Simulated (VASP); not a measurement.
Data:

```
NiSi2
1.0
    3.85577     0.00000     0.00000
    0.00000     5.45288     0.00000
    0.00000     0.00000    30.54197
Si Ni
16 8
Direct
  0.50000   0.26497   0.27905
  0.00000   0.25053   0.34003
  0.00000   0.74947   0.34003
  0.50000   0.73503   0.27905
  0.50000   0.24871   0.40624
  0.00000   0.24972   0.46749
  0.00000   0.75028   0.46749
  0.50000   0.75129   0.40624
  0.50000   0.25028   0.53251
  0.00000   0.25129   0.59376
  0.00000   0.74871   0.59376
  0.50000   0.74972   0.53251
  0.50000   0.24947   0.65997
  0.00000   0.23503   0.72095
  0.00000   0.76497   0.72095
  0.50000   0.75053   0.65997
  0.00000   0.00000   0.28044
  0.50000   0.50000   0.34616
  0.00000   0.00000   0.40385
  0.50000   0.50000   0.46991
  0.00000   0.00000   0.53009
  0.50000   0.50000   0.59615
  0.00000   0.00000   0.65384
  0.50000   0.50000   0.71956
```

These are PBE GGA, VASP's PBE PAW potentials (set 64) (plane waves; VASP) values and carry that method's errors. Run with PREC = Normal, LREAL = Auto, 400 eV cut-off, 7×5×1 Γ-centred mesh, first-order Methfessel-Paxton smearing of 0.10 eV, potentials Si Ni.

**Question.** Predict the energy per atom (σ→0), band gap (on the k-mesh) with the smallest direct gap where there is one.

**Answer.** 
```json
{
 "band gap (on the k-mesh)": "none (metal, semimetal or under 0.01 eV)",
 "energy per atom (σ→0)": "-5.672 eV/atom"
}
```

Total energies compare only between runs with the same potentials, cut-off and functional.

The cell is a thin slab with vacuum, built from NiSi2 (fluorite): (110) face. The run is not spin-polarised, so no magnetic state was tried.
